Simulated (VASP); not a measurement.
Computed with PBEsol GGA, VASP's PBE PAW potentials (set 64) (plane waves; VASP 6.6.1).

The input files of a VASP run:

### INCAR
```
SYSTEM=MgSe
PREC=Accurate; ENCUT=520; LREAL=.FALSE.
LASPH=.TRUE.
EDIFF=1E-6; NELM=100; ALGO=Normal
LMAXMIX=4
ISMEAR=0; SIGMA=0.05
GGA=PS
IBRION=2; NSW=60; ISIF=3
EDIFFG=-0.01
LWAVE=.FALSE.; LCHARG=.FALSE.
```

POSCAR:
```
MgSe
1.0
  0.0000000000   2.7300000000   2.7300000000
  2.7300000000   0.0000000000   2.7300000000
  2.7300000000   2.7300000000   0.0000000000
Mg Se
1 1
Direct
  0.0000000000   0.0000000000   0.0000000000
  0.5000000000   0.5000000000   0.5000000000
```

### KPOINTS
```
Automatic
0
G
8 8 8
```

POTCAR, in this order: Mg Se (PBE.64 set). Program: vasp_std.

The resulting files:

OSZICAR:
```
       N       E                     dE             d eps       ncg     rms          rms(c)
DAV:   1     0.209481872310E+02    0.20948E+02   -0.34670E+03   480   0.787E+02
DAV:   2    -0.759802513238E+01   -0.28546E+02   -0.26872E+02   608   0.992E+01
DAV:   3    -0.840531272158E+01   -0.80729E+00   -0.80729E+00   560   0.230E+01
DAV:   4    -0.840805316083E+01   -0.27404E-02   -0.27404E-02   712   0.155E+00
DAV:   5    -0.840805559044E+01   -0.24296E-05   -0.24296E-05   584   0.353E-02    0.291E+00
DAV:   6    -0.815424403631E+01    0.25381E+00   -0.52310E-01   512   0.333E+00    0.183E+00
DAV:   7    -0.810806142972E+01    0.46183E-01   -0.21194E-01   592   0.223E+00    0.875E-01
DAV:   8    -0.810570895116E+01    0.23525E-02   -0.73128E-03   520   0.596E-01    0.192E-01
DAV:   9    -0.810567325476E+01    0.35696E-04   -0.11775E-04   632   0.798E-02    0.118E-01
DAV:  10    -0.810567034511E+01    0.29097E-05   -0.10601E-04   536   0.522E-02    0.211E-02
DAV:  11    -0.810566867181E+01    0.16733E-05   -0.71629E-06   560   0.148E-02    0.631E-03
DAV:  12    -0.810566869227E+01   -0.20464E-07   -0.36776E-07   264   0.400E-03
   1 F= -.81056687E+01 E0= -.81056687E+01  d E =-.810567E+01
       N       E                     dE             d eps       ncg     rms          rms(c)
DAV:   1    -0.810751674043E+01   -0.18481E-02   -0.31623E-02   536   0.108E+00    0.209E-01
DAV:   2    -0.810620070549E+01    0.13160E-02   -0.31424E-03   480   0.297E-01    0.704E-02
DAV:   3    -0.810600463797E+01    0.19607E-03   -0.10382E-03   520   0.167E-01    0.400E-02
DAV:   4    -0.810600204400E+01    0.25940E-05   -0.10083E-05   504   0.255E-02    0.225E-02
DAV:   5    -0.810600170507E+01    0.33893E-06   -0.28077E-06   496   0.124E-02
   2 F= -.81060017E+01 E0= -.81060017E+01  d E =-.333013E-03
       N       E                     dE             d eps       ncg     rms          rms(c)
DAV:   1    -0.810605297657E+01   -0.50933E-04   -0.79187E-04   536   0.170E-01    0.345E-02
DAV:   2    -0.810601889050E+01    0.34086E-04   -0.81019E-05   480   0.476E-02    0.118E-02
DAV:   3    -0.810601348908E+01    0.54014E-05   -0.26709E-05   520   0.268E-02    0.597E-03
DAV:   4    -0.810601324005E+01    0.24903E-06   -0.24794E-07   264   0.407E-03
   3 F= -.81060132E+01 E0= -.81060132E+01  d E =-.344548E-03
```

**OUTCAR**
```
------------------------ aborting loop because EDIFF is reached ----------------------------------------
  FORCE on cell =-STRESS in cart. coord.  units (eV):
  Direction    XX          YY          ZZ          XY          YZ          ZX
  --------------------------------------------------------------------------------------
  Total        0.0007896      0.0007896      0.0007896     -0.0000000      0.0000000      0.0000000
  in kB        0.0312903      0.0312903      0.0312903     -0.0000000      0.0000000      0.0000000
  external PRESSURE =       0.0312903 kB  Pullay stress =       0.0000000 kB
  volume of cell :       40.43
      direct lattice vectors                 reciprocal lattice vectors
     0.000000000  2.724145801  2.724145801    -0.183543774  0.183543774  0.183543774
     2.724145801  0.000000000  2.724145801     0.183543774 -0.183543774  0.183543774
     2.724145801  2.724145801 -0.000000000     0.183543774  0.183543774 -0.183543774
 POSITION                                       TOTAL-FORCE (eV/Angst)
 -----------------------------------------------------------------------------------
      0.00000      0.00000      0.00000         0.000000      0.000000     -0.000000
      2.72415      2.72415      2.72415        -0.000000     -0.000000      0.000000
 -----------------------------------------------------------------------------------
    total drift:                               -0.000000     -0.000000      0.000000
  FREE ENERGIE OF THE ION-ELECTRON SYSTEM (eV)
  ---------------------------------------------------
  free  energy   TOTEN  =        -8.1060132401 eV

  energy  without entropy=       -8.1060132401  energy(sigma->0) =       -8.10601324

 reached required accuracy - stopping structural energy minimisation
```
(Selected blocks of OUTCAR.)

CONTCAR:
```
MgSe
   1.00000000000000
     0.0000000000000000    2.7241458013979996    2.7241458013979996
     2.7241458013979996    0.0000000000000000    2.7241458013979996
     2.7241458013979996    2.7241458013979996   -0.0000000000000000
  Mg              Se
     1     1
Direct
     0.0000000000000000    0.0000000000000000    0.0000000000000000
     0.5000000000000000    0.5000000000000000    0.5000000000000000
```

File OUTCAR:
```
 val. band max:        3.1564017450   @ k =   0.0000   0.0000   0.0000

 cond. band min:       4.9207084660   @ k =   0.5000   0.5000   0.0000


 Fermi energy:         3.3796717471

 k-point     1 :       0.0000    0.0000    0.0000
  band No.  band energies     occupation
      1      -9.8234      2.00000
      2       3.1564      2.00000
      3       3.1564      2.00000
      4       3.1564      2.00000
      5       5.6665      0.00000
      6      10.4883      0.00000
      7      10.4883      0.00000
      8      10.4883      0.00000

 k-point     2 :       0.1250    0.0000    0.0000
  band No.  band energies     occupation
      1      -9.6895      2.00000
      2       1.9146      2.00000
      3       3.0535      2.00000
      4       3.0535      2.00000
      5       6.6436      0.00000
      6      10.1651      0.00000
      7      10.7188      0.00000
      8      10.7188      0.00000

 k-point     3 :       0.2500    0.0000    0.0000
  band No.  band energies     occupation
      1      -9.3302      2.00000
      2       0.1029      2.00000
      3       2.8313      2.00000
      4       2.8313      2.00000
      5       7.1812      0.00000
      6      10.1714      0.00000
      7      10.1714      0.00000
      8      10.8657      0.00000

 k-point     4 :       0.3750    0.0000    0.0000
  band No.  band energies     occupation
      1      -8.8998      2.00000
      2      -1.3007      2.00000
      3       2.6378      2.00000
      4       2.6378      2.00000
      5       6.9805      0.00000
      6       9.4553      0.00000
      7       9.4553      0.00000
      8      11.8470      0.00000

 k-point     5 :       0.5000    0.0000    0.0000
  band No.  band energies     occupation
      1      -8.6907      2.00000
      2      -1.8466      2.00000
      3       2.5643      2.00000
      4       2.5643      2.00000
      5       6.8641      0.00000
      6       9.1999      0.00000
      7       9.1999      0.00000
...
```

The compound is MgSe in the rock salt structure. This run relaxes it. Symmetry was kept, so distortions that lower it aren't found.
